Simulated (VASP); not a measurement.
# SbPd in VASP: further runs

The runs below take SbPd through single point, with PBEsol.

Everything below comes from runs of VASP 6.6.1. Logs are shortened: lines on timing, memory, paths and dates and some standing lists are left out, and cuts for length are marked.

### Step 1. The cell of the first run

Symmetry: Fm-3m, No. 225, cubic system. The conventional cell has a = 5.463 Å, b = 5.463 Å, c = 5.463 Å, α = 90.00°, β = 90.00°, γ = 90.00°. Within 3.6 Å of Pd (site symmetry m-3m) lie 6 Sb at 2.73 Å. Within 3.6 Å of Sb (site symmetry m-3m) lie 6 Pd at 2.73 Å.

### Step 2. Single point, PBEsol

Contents of INCAR:

```
SYSTEM = SbPd
PREC = Accurate ; ENCUT = 500
EDIFF = 1E-6 ; ISMEAR = 0
SIGMA = 0.05 ; LREAL = .False.
LASPH = .True. ; NELM = 120
ALGO = Normal ; ISIF = 2
LWAVE = .False. ; LCHARG = .True.
GGA = PS ; LELF = .True.
LVHAR = .True. ; NBANDS = 14
GGA_COMPAT = .False.
```

Contents of KPOINTS:

```
regular mesh
0
Gamma
  10 10 10
  0 0 0
```

Contents of POSCAR:

```
SbPd
1.0
    0.0000000000      2.7315458328      2.7315458328
    2.7315458328      0.0000000000      2.7315458328
    2.7315458328      2.7315458328      0.0000000000
Pd Sb
1 1
Direct
    0.5000000000      0.5000000000      0.5000000000
    0.0000000000      0.0000000000      0.0000000000
```

Potentials or basis: VASP PAW PBE potentials, release 64 (Pd, Sb).

Command:

```console
$ cat potpaw_PBE.64/Pd/POTCAR potpaw_PBE.64/Sb/POTCAR > POTCAR
$ mpirun -np 1 vasp_std > vasp.out
```

OUTCAR:

```text
SYSTEM = SbPd
   PREC = Accurate
   ENCUT = 500
   EDIFF = 1E-6
   ISMEAR = 0
   LREAL = .False.
   LASPH = .True.
   NELM = 120
   ISIF = 2
   GGA = PS

 ion  position               nearest neighbor table
   1  0.500  0.500  0.500-   2 2.73   2 2.73   2 2.73   2 2.73   2 2.73   2 2.73
   2  0.000  0.000  0.000-   1 2.73   1 2.73   1 2.73   1 2.73   1 2.73   1 2.73

  LATTYP: Found a face centered cubic cell.
 ALAT       =     5.4630916656

  Lattice vectors:

 A1 = (   0.0000000000,   2.7315458328,   2.7315458328)
 A2 = (   2.7315458328,   0.0000000000,   2.7315458328)
 A3 = (   2.7315458328,   2.7315458328,   0.0000000000)

Analysis of symmetry for initial positions (statically):
=====================================================================
 Subroutine PRICEL returns:
 Original cell was already a primitive cell.

 Routine SETGRP: Setting up the symmetry group for a
 face centered cubic supercell.

 Subroutine GETGRP returns: Found 48 space group operations
 (whereof 48 operations were pure point group operations)
 out of a pool of 48 trial point group operations.

The static configuration has the point symmetry O_h .

Analysis of symmetry for dynamics (positions and initial velocities):
=====================================================================
 Subroutine PRICEL returns:
 Original cell was already a primitive cell.

 Routine SETGRP: Setting up the symmetry group for a
 face centered cubic supercell.

 Subroutine GETGRP returns: Found 48 space group operations
 (whereof 48 operations were pure point group operations)
 out of a pool of 48 trial point group operations.

The dynamic configuration has the point symmetry O_h .

 Subroutine INISYM returns: Found 48 space group operations
 (whereof 48 operations are pure point group operations),
 and found     1 'primitive' translations

----------------------------------------------------------------------------------------

                                     Primitive cell

  volume of cell :      40.7620

  direct lattice vectors                    reciprocal lattice vectors
     0.000000000  2.731545833  2.731545833    -0.183046535  0.183046535  0.183046535
     2.731545833  0.000000000  2.731545833     0.183046535 -0.183046535  0.183046535
     2.731545833  2.731545833  0.000000000     0.183046535  0.183046535 -0.183046535

  length of vectors
     3.862989163  3.862989163  3.862989163     0.317045899  0.317045899  0.317045899

  position of ions in fractional coordinates (direct lattice)
     0.500000000  0.500000000  0.500000000
     0.000000000  0.000000000  0.000000000

  ion indices of the primitive-cell ions
   primitive index   ion index
                 1           1
                 2           2

----------------------------------------------------------------------------------------

 KPOINTS: regular mesh

Automatic generation of k-mesh.
 Grid dimensions read from file:
 generate k-points for:   10   10   10

 Generating k-lattice:

  Cartesian coordinates                     Fractional coordinates (reciprocal lattice)
    -0.018304654  0.018304654  0.018304654     0.100000000  0.000000000  0.000000000
     0.018304654 -0.018304654  0.018304654     0.000000000  0.100000000  0.000000000
     0.018304654  0.018304654 -0.018304654     0.000000000  0.000000000  0.100000000

  Length of vectors
     0.031704590  0.031704590  0.031704590

  Shift w.r.t. Gamma in fractional coordinates (k-lattice)
     0.000000000  0.000000000  0.000000000

 Subroutine IBZKPT returns following result:
 ===========================================

 Found     47 irreducible k-points:

 Following reciprocal coordinates:
            Coordinates               Weight
  0.000000  0.000000  0.000000      1.000000
  0.100000  0.000000  0.000000      8.000000
  0.200000  0.000000  0.000000      8.000000
  0.300000  0.000000  0.000000      8.000000
  0.400000  0.000000  0.000000      8.000000
  0.500000  0.000000  0.000000      4.000000
[... 16 lines left out ...]
  0.300000  0.300000  0.000000      6.000000
[... 50 lines left out ...]
      9      11.5191      0.00000
     10      15.4744      0.00000
     11      17.7127      0.00000
     12      17.7127      0.00000
     13      18.1812      0.00000
     14      19.0821      0.00000

 k-point     4 :       0.3000    0.0000    0.0000
  band No.  band energies     occupation
      1      -1.5535      2.00000
      2       4.4571      2.00000
      3       4.9647      2.00000
      4       4.9647      2.00000
      5       6.1999      2.00000
      6       6.1999      2.00000
      7       7.6038      2.00000
      8      12.2217      0.00000
      9      12.2217      0.00000
     10      14.5149      0.00000
     11      16.5173      0.00000
     12      16.5173      0.00000
     13      18.9350      0.00000
     14      20.1848      0.00000

 k-point     5 :       0.4000    0.0000    0.0000
  band No.  band energies     occupation
      1      -0.7848      2.00000
      2       3.3491      2.00000
      3       4.7006      2.00000
      4       4.7006      2.00000
      5       6.3513      2.00000
      6       6.3513      2.00000
      7       7.2246      2.00000
      8      12.8692      0.00000
      9      12.8692      0.00000
     10      13.8342      0.00000
     11      15.5391      0.00000
[... 276 lines left out ...]
 k-point    22 :      -0.2000    0.2000    0.0000
  band No.  band energies     occupation
      1      -1.3796      2.00000
      2       4.3212      2.00000
      3       4.8519      2.00000
      4       5.1678      2.00000
      5       6.1280      2.00000
      6       6.3690      2.00000
      7       8.2255      2.00000
      8       9.2998      0.00000
      9      13.0032      0.00000
     10      15.0220      0.00000
     11      16.3930      0.00000
     12      16.8752      0.00000
     13      18.7985      0.00000
     14      19.4600      0.00000

 k-point    23 :       0.3000    0.3000    0.0000
  band No.  band energies     occupation
      1      -1.3410      2.00000
      2       4.1687      2.00000
      3       5.4136      2.00000
      4       6.0476      2.00000
      5       6.0476      2.00000
      6       6.0531      2.00000
      7       9.1869      0.00105
      8       9.1869      0.00105
      9       9.8140      0.00000
     10      12.5654      0.00000
     11      15.8408      0.00000
     12      20.0247      0.00000
     13      20.0247      0.00000
     14      21.6635      0.00000

 k-point    24 :       0.4000    0.3000    0.0000
  band No.  band energies     occupation
      1      -0.9284      2.00000
      2       4.0767      2.00000
      3       5.2391      2.00000
      4       5.7424      2.00000
      5       6.2196      2.00000
      6       6.3938      2.00000
      7       8.1051      2.00000
      8       9.0346      1.69766
      9       9.6310      0.00000
     10      12.3270      0.00000
     11      15.9155      0.00000
     12      19.9919      0.00000
     13      20.2659      0.00000
     14      23.2801      0.00000

 [... further k-points ...]

------------------------ aborting loop because EDIFF is reached ----------------------------------------

  FORCE on cell =-STRESS in cart. coord.  units (eV):
  Direction    XX          YY          ZZ          XY          YZ          ZX
  --------------------------------------------------------------------------------------
  -------------------------------------------------------------------------------------
  Total       -0.0284470     -0.0284470     -0.0284470      0.0000000      0.0000000     -0.0000000
  in kB       -1.1181285     -1.1181285     -1.1181285      0.0000000      0.0000000     -0.0000000
  external PRESSURE =      -1.1181285 kB  Pullay stress =       0.0000000 kB

 VOLUME and BASIS-vectors are now :
 -----------------------------------------------------------------------------
  energy-cutoff  :      500.00
  volume of cell :       40.76
      direct lattice vectors                 reciprocal lattice vectors
     0.000000000  2.731545833  2.731545833    -0.183046535  0.183046535  0.183046535
     2.731545833  0.000000000  2.731545833     0.183046535 -0.183046535  0.183046535
     2.731545833  2.731545833  0.000000000     0.183046535  0.183046535 -0.183046535

 POSITION                                       TOTAL-FORCE (eV/Angst)
 -----------------------------------------------------------------------------------
      2.73155      2.73155      2.73155         0.000000      0.000000     -0.000000
      0.00000      0.00000      0.00000        -0.000000     -0.000000      0.000000
 -----------------------------------------------------------------------------------
    total drift:                                0.000000      0.000000      0.000000

  FREE ENERGIE OF THE ION-ELECTRON SYSTEM (eV)
  ---------------------------------------------------
  free  energy   TOTEN  =       -11.0192820243 eV

  energy  without entropy=      -11.0171696015  energy(sigma->0) =      -11.01822581
```

Wall time 25 s (1 thread of Intel Xeon 8481C, shared host); peak memory 0.17 GiB.

Results:

| Item | Value |
| --- | --- |
| Free energy | -11.0193 eV |
| Pressure | -0.1 GPa |
| Band gap on the k mesh | zero (an odd number of electrons rules out a gap without spin polarisation) |

Levels at points of the mesh, in eV from the Fermi level:
| k point | band 3 | band 4 | band 5 | band 6 | band 7 | band 8 | band 9 | band 10 | band 11 | band 12 |
| --- | --- | --- | --- | --- | --- | --- | --- | --- | --- | --- |
| (0.00, 0.00, 0.00) | -3.23 | -3.23 | -3.21 | -3.21 | 1.63 | 1.63 | 1.63 | 6.32 | 8.18 | 9.90 |
| (0.50, 0.00, 0.00) | -4.46 | -4.46 | -2.66 | -2.66 | -1.94 | 4.12 | 4.12 | 4.52 | 6.03 | 6.03 |
| (0.50, 0.50, 0.00) | -3.86 | -2.91 | -2.41 | -2.41 | -1.26 | -1.22 | -1.22 | 2.13 | 6.50 | 14.03 |

Caveat: the PAW data sets were made with another functional, which shifts forces and pressure a little; spin-orbit coupling is left out, which moves the levels of the heavy elements; an odd number of electrons without spin polarisation forces a metal; a magnetic or distorted state may lie lower.

### Step 3. Single point, PBEsol (20.38 Å³/atom)

Contents of INCAR:

```
ALGO = Normal
EDIFF = 1E-6
ENCUT = 500
GGA = PS
GGA_COMPAT = F
ISIF = 2
ISMEAR = 0
LASPH = T
LCHARG = F
LREAL = F
LWAVE = F
NBANDS = 14
NELM = 120
PREC = Accurate
SIGMA = 0.05
```

Contents of KPOINTS:

```
k-points
0
Gamma
  10 10 10
```

POSCAR is that of step 2.

Potentials or basis: VASP PAW PBE potentials, release 64 (Pd, Sb).

Command:

```console
$ cat potpaw_PBE.64/Pd/POTCAR potpaw_PBE.64/Sb/POTCAR > POTCAR
$ mpirun -np 1 vasp_std > vasp.out
```

It used 22 s of CPU time on 1 thread of Intel Xeon 8481C (shared host).

Results (log left out):

```
Free energy            : -11.0193 eV
Pressure               : -0.1 GPa
Band gap on the k mesh : zero (an odd number of electrons rules out a gap without spin polarisation)
```

Levels at points of the mesh, in eV from the Fermi level:
| k point | band 3 | band 4 | band 5 | band 6 | band 7 | band 8 | band 9 | band 10 | band 11 | band 12 |
| --- | --- | --- | --- | --- | --- | --- | --- | --- | --- | --- |
| (0.00, 0.00, 0.00) | -3.23 | -3.23 | -3.21 | -3.21 | 1.63 | 1.63 | 1.63 | 6.32 | 8.18 | 9.90 |
| (0.50, 0.00, 0.00) | -4.46 | -4.46 | -2.66 | -2.66 | -1.94 | 4.12 | 4.12 | 4.52 | 6.03 | 6.03 |
| (0.50, 0.50, 0.00) | -3.86 | -2.91 | -2.41 | -2.41 | -1.26 | -1.22 | -1.22 | 2.13 | 6.50 | 14.03 |

Caveat: the PAW data sets were made with another functional, which shifts forces and pressure a little; spin-orbit coupling is left out, which moves the levels of the heavy elements; an odd number of electrons without spin polarisation forces a metal; a magnetic or distorted state may lie lower.

### Step 4. Single point, PBEsol

This run uses another cell than the first one, of 19.94 Å³/atom.

Contents of INCAR:

```
SYSTEM = SbPd
  ALGO = Normal
  EDIFF = 1E-6
  ENCUT = 500
  GGA = PS
  GGA_COMPAT = .False.
  ISIF = 2
  ISMEAR = 0
  LASPH = .True.
  LCHARG = .True.
  LELF = .True.
  LREAL = .False.
  LVHAR = .True.
  LWAVE = .False.
  NBANDS = 14
  NELM = 120
  PREC = Accurate
  SIGMA = 0.05
```

Contents of KPOINTS:

```
k-points
0
Gamma
  10 10 10
  0 0 0
```

Contents of POSCAR:

```
SbPd
1.0
    0.0000000000      2.7118364662      2.7118364662
    2.7118364662      0.0000000000      2.7118364662
    2.7118364662      2.7118364662      0.0000000000
Pd Sb
1 1
Direct
    0.5000000000      0.5000000000      0.5000000000
    0.0000000000      0.0000000000      0.0000000000
```

Command:

```console
$ cat potpaw_PBE.64/Pd/POTCAR potpaw_PBE.64/Sb/POTCAR > POTCAR
$ mpirun -np 1 vasp_std > vasp.out
```

It took 39 s on 1 thread of Intel Xeon 8481C, shared host; peak memory 0.17 GiB.

Results (log left out):

| Item | Value |
| --- | --- |
| Free energy | -11.0126 eV |
| Pressure | 2.6 GPa |
| Band gap on the k mesh | zero (an odd number of electrons rules out a gap without spin polarisation) |

Levels at points of the mesh, in eV from the Fermi level:
```
           k point  band 3  band 4  band 5  band 6  band 7  band 8  band 9  band 10  band 11  band 12
(0.00, 0.00, 0.00)   -3.34   -3.34   -3.30   -3.30    1.67    1.67    1.67     6.59     8.13    10.00
(0.50, 0.00, 0.00)   -4.59   -4.59   -2.74   -2.74   -1.99    4.24    4.24     4.55     6.06     6.06
(0.50, 0.50, 0.00)   -3.99   -2.99   -2.48   -2.48   -1.27   -1.26   -1.26     2.22     6.55    14.20
```

Caveat: the PAW data sets were made with another functional, which shifts forces and pressure a little; spin-orbit coupling is left out, which moves the levels of the heavy elements; an odd number of electrons without spin polarisation forces a metal; a magnetic or distorted state may lie lower.

### Step 5. Single point, PBEsol

This run uses another cell than the first one, of 19.97 Å³/atom.

Contents of INCAR:

```
SYSTEM = SbPd
PREC     = Accurate       ! precision mode
ENCUT    = 500            ! plane-wave cutoff, eV
EDIFF    = 1E-6           ! SCF threshold, eV
ISMEAR   = 0              ! smearing method
SIGMA    = 0.05           ! smearing width, eV
LREAL    = .False.        ! projectors in reciprocal space
LASPH    = .True.         ! aspherical terms in the spheres
NELM     = 120            ! most SCF steps
ALGO     = Normal         ! electronic algorithm
ISIF     = 2              ! what is computed and relaxed
LWAVE    = .False.        ! write WAVECAR
LCHARG   = .False.        ! write CHGCAR
GGA      = PS             ! functional
NBANDS   = 14             ! bands
GGA_COMPAT= .False.
```

Contents of KPOINTS:

```
regular mesh
0
Gamma
  10 10 10
  0 0 0
```

Contents of POSCAR:

```
SbPd
1.0
    0.0000000000      2.7315458328      2.6769149161
    2.7315458328      0.0000000000      2.6769149161
    2.7315458328      2.7315458328      0.0000000000
Pd Sb
1 1
Direct
    0.5000000000      0.5000000000      0.5000000000
    0.0000000000      0.0000000000      0.0000000000
```

Command:

```console
$ cat potpaw_PBE.64/Pd/POTCAR potpaw_PBE.64/Sb/POTCAR > POTCAR
$ mpirun -np 1 vasp_std > vasp.out
```

It took 29 s on 1 thread of Intel Xeon 8481C, shared host; peak memory 0.2 GiB.

Results (log left out):

```
Free energy            : -11.0071 eV
Pressure               : 2.4 GPa
Band gap on the k mesh : zero (an odd number of electrons rules out a gap without spin polarisation)
```

Stress tensor (GPa, compression positive):
```
1.24 0.00 0.00
0.00 1.24 0.00
0.00 0.00 4.86
```

Levels at points of the mesh, in eV from the Fermi level:
```tsv
k point	band 5	band 6	band 7	band 8	band 9	band 10
(0.00, 0.00, 0.00)	-3.30	-3.28	1.61	1.68	1.68	6.56
(0.50, 0.00, 0.00)	-2.75	-2.75	-2.00	4.11	4.33	4.52
(0.50, 0.50, 0.00)	-2.50	-2.50	-1.37	-1.37	-1.21	2.06
(0.50, 0.00, 0.50)	-2.49	-2.48	-1.31	-1.29	-1.13	2.28
```

Caveat: the PAW data sets were made with another functional, which shifts forces and pressure a little; spin-orbit coupling is left out, which moves the levels of the heavy elements; an odd number of electrons without spin polarisation forces a metal; a magnetic or distorted state may lie lower.

### Step 6. Single point, PBEsol (19.57 Å³/atom)

This run uses another cell than the first one, of 19.57 Å³/atom.

Contents of INCAR:

```
SYSTEM = SbPd
ALGO = Normal ; EDIFF = 1E-6
ENCUT = 500 ; GGA = PS
GGA_COMPAT = .FALSE. ; ISIF = 2
ISMEAR = 0 ; LASPH = .TRUE.
LCHARG = .FALSE. ; LREAL = .FALSE.
LWAVE = .FALSE. ; NBANDS = 14
NELM = 120 ; PREC = Accurate
SIGMA = 0.05
```

Contents of KPOINTS:

```
k-points
0
G
  10 10 10
  0 0 0
```

Contents of POSCAR:

```
SbPd
1.0
    0.0000000000      2.6946285258      2.6946285258
    2.6946285258      0.0000000000      2.6946285258
    2.6946285258      2.6946285258      0.0000000000
Pd Sb
1 1
Direct
    0.5000000000      0.5000000000      0.5000000000
    0.0000000000      0.0000000000      0.0000000000
```

Potentials or basis: VASP PAW PBE potentials, release 64 (Pd, Sb).

Command:

```console
$ cat potpaw_PBE.64/Pd/POTCAR potpaw_PBE.64/Sb/POTCAR > POTCAR
$ mpirun -np 1 vasp_std > vasp.out
```

Run time: 14 s. Hardware: 1 thread of Intel Xeon 8481C, shared host; peak memory 0.17 GiB.

It converged, with:

| Property | Result |
| --- | --- |
| Free energy | -10.9943 eV |
| Pressure | 5.2 GPa |
| Band gap on the k mesh | zero (an odd number of electrons rules out a gap without spin polarisation) |

Levels at points of the mesh, in eV from the Fermi level:
```tsv
k point	band 5	band 6	band 7	band 8	band 9	band 10
(0.00, 0.00, 0.00)	-3.38	-3.38	1.71	1.71	1.71	6.83
(0.50, 0.00, 0.00)	-2.82	-2.82	-2.04	4.35	4.35	4.58
(0.50, 0.50, 0.00)	-2.54	-2.54	-1.30	-1.30	-1.27	2.30
```

Caveat: the cell stands under pressure; the PAW data sets were made with another functional, which shifts forces and pressure a little; spin-orbit coupling is left out, which moves the levels of the heavy elements; an odd number of electrons without spin polarisation forces a metal; a magnetic or distorted state may lie lower.

### Step 7. The runs side by side

| cell | gap on the mesh (eV) | pressure (GPa) |
| --- | --- | --- |
| a = 3.863 Å, angles 60.0°, 2 atoms | none | -0.1 |
| a = 3.835 Å, angles 60.0°, 2 atoms | none | 2.6 |
| a = 3.825, b = 3.825, c = 3.863 Å, angles 59.7, 59.7, 60.7°, 2 atoms | none | 2.4 |
| a = 3.811 Å, angles 60.0°, 2 atoms | none | 5.2 |

Alike in all rows: task single point; level PBEsol; potentials or basis VASP PAW PBE potentials, release 64 (Pd, Sb); no spin polarisation; k mesh 10 × 10 × 10; cutoff (eV) 500; smearing gaussian 0.05 eV.

Caveats: the PAW data sets were made with another functional, which shifts forces and pressure a little; spin-orbit coupling is left out, which moves the levels of the heavy elements; an odd number of electrons without spin polarisation forces a metal; a magnetic or distorted state may lie lower; the cell stands under pressure (at least some runs).

Total energies depend on the potentials used, so only differences within one code and one set of settings carry meaning.
